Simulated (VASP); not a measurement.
Level of theory: revTPSS meta-GGA, VASP's PBE PAW potentials (set 64) (plane waves; VASP 6.6.1).

A VASP calculation is set up with these files.

POSCAR:
```
Li
1
   -1.6895578859     1.6895578859     1.6895578859
    1.6895578859    -1.6895578859     1.6895578859
    1.6895578859     1.6895578859    -1.6895578859
Li
1
Direct
  1.0000000000   0.0000000000   0.0000000000
```

File KPOINTS:
```
Automatic mesh
0
Gamma
14 14 14
0 0 0
```

### INCAR
```
SYSTEM=Li
PREC=Accurate; ENCUT=520; LREAL=.FALSE.
LASPH=.TRUE.
EDIFF=1E-6; NELM=100; ALGO=Normal
LMIXTAU=.TRUE.
ISMEAR=1; SIGMA=0.1
METAGGA=RTPSS
IBRION=2; NSW=60; ISIF=3
EDIFFG=-0.01
LWAVE=.FALSE.; LCHARG=.FALSE.
```

POTCAR, in this order: Li_sv (PBE.64 set). Program: vasp_std.

Output of the run:

File OUTCAR:
```
 ion  position               nearest neighbor table
   1  0.000  0.000  0.000-
  LATTYP: Found a body centered cubic cell.
 ALAT       =     3.3791157718
 Subroutine PRICEL returns:
 Original cell was already a primitive cell.
 Subroutine GETGRP returns: Found 48 space group operations
The static configuration has the point symmetry O_h .
The dynamic configuration has the point symmetry O_h .
 Subroutine INISYM returns: Found 48 space group operations
 Subroutine IBZKPT returns following result:
 Found    104 irreducible k-points:

 Following reciprocal coordinates:
            Coordinates               Weight
  0.000000  0.000000  0.000000      1.000000
  0.071429  0.000000  0.000000     12.000000
  0.142857  0.000000  0.000000     12.000000
  0.214286  0.000000  0.000000     12.000000
  0.285714  0.000000  0.000000     12.000000
  0.357143  0.000000  0.000000     12.000000
  0.428571  0.000000  0.000000     12.000000
  0.500000  0.000000  0.000000      6.000000
  0.071429  0.071429  0.000000     24.000000
  0.142857  0.071429  0.000000     48.000000
...
```

OSZICAR:
```
       N       E                     dE             d eps       ncg     rms          rms(c)
DAV:   1     0.436979307599E+02    0.43698E+02   -0.19754E+06  1040   0.769E+06
DAV:   2     0.379922422482E+02   -0.57057E+01   -0.51799E+01  1040   0.416E+04
DAV:   3     0.964165526434E+00   -0.37028E+02   -0.36719E+02  2080   0.790E+02
DAV:   4    -0.187385542257E+01   -0.28380E+01   -0.26780E+01  2070   0.680E+02
DAV:   5    -0.230239675917E+01   -0.42854E+00   -0.41643E+00  1630   0.267E+03    0.193E+00
DAV:   6    -0.267448379798E+01   -0.37209E+00   -0.12011E+01  1520   0.358E+01    0.684E-01
DAV:   7    -0.270079274292E+01   -0.26309E-01   -0.48513E-01  1245   0.758E+00    0.245E-01
DAV:   8    -0.273200677791E+01   -0.31214E-01   -0.14255E-01  1430   0.431E+00    0.350E-01
DAV:   9    -0.267347858467E+01    0.58528E-01   -0.11424E-01  1250   0.358E+00    0.132E-01
DAV:  10    -0.268629297767E+01   -0.12814E-01   -0.30706E-02  1135   0.206E+00    0.125E-02
DAV:  11    -0.268648530710E+01   -0.19233E-03   -0.38842E-03  1195   0.658E-01    0.393E-02
DAV:  12    -0.268582520018E+01    0.66011E-03   -0.41381E-04  1050   0.289E-01    0.442E-02
DAV:  13    -0.268695284469E+01   -0.11276E-02   -0.57502E-04  1085   0.225E-01    0.147E-02
DAV:  14    -0.268700473187E+01   -0.51887E-04   -0.68428E-04  1075   0.285E-01    0.423E-03
DAV:  15    -0.268701761002E+01   -0.12878E-04   -0.73971E-05  1085   0.123E-01    0.138E-03
DAV:  16    -0.268702173922E+01   -0.41292E-05   -0.71284E-06  1295   0.225E-02    0.280E-03
DAV:  17    -0.268702318906E+01   -0.14498E-05   -0.86375E-06  1315   0.373E-02    0.122E-03
DAV:  18    -0.268702623108E+01   -0.30420E-05   -0.20096E-06  1220   0.174E-02    0.859E-04
DAV:  19    -0.268702780031E+01   -0.15692E-05   -0.28292E-06  1085   0.207E-02    0.158E-03
DAV:  20    -0.268702745895E+01    0.34136E-06   -0.11812E-07   750   0.446E-03
   1 F= -.26870275E+01 E0= -.26867278E+01  d E =-.268703E+01
```

### OUTCAR
```
------------------------ aborting loop because EDIFF is reached ----------------------------------------
  FORCE on cell =-STRESS in cart. coord.  units (eV):
  Direction    XX          YY          ZZ          XY          YZ          ZX
  --------------------------------------------------------------------------------------
  Total        0.0091139      0.0091139      0.0091139      0.0000000      0.0000000      0.0000000
  in kB        0.7568933      0.7568933      0.7568933      0.0000000      0.0000000      0.0000000
  external PRESSURE =       0.7568933 kB  Pullay stress =       0.0000000 kB
  volume of cell :       19.29
      direct lattice vectors                 reciprocal lattice vectors
    -1.689557886  1.689557886  1.689557886     0.000000000  0.295935407  0.295935407
     1.689557886 -1.689557886  1.689557886     0.295935407  0.000000000  0.295935407
     1.689557886  1.689557886 -1.689557886     0.295935407  0.295935407  0.000000000
 POSITION                                       TOTAL-FORCE (eV/Angst)
 -----------------------------------------------------------------------------------
      0.00000      0.00000      0.00000         0.000000      0.000000     -0.000000
 -----------------------------------------------------------------------------------
    total drift:                               -0.000000     -0.000000      0.000000
  FREE ENERGIE OF THE ION-ELECTRON SYSTEM (eV)
  ---------------------------------------------------
  free  energy   TOTEN  =        -2.6870274589 eV

  energy  without entropy=       -2.6861283864  energy(sigma->0) =       -2.68672777

 reached required accuracy - stopping structural energy minimisation
```
(Selected blocks of OUTCAR.)

The compound is Li in the bcc structure. It was relaxed first, which changed the volume by -9 %. The start is the result of an earlier pass.
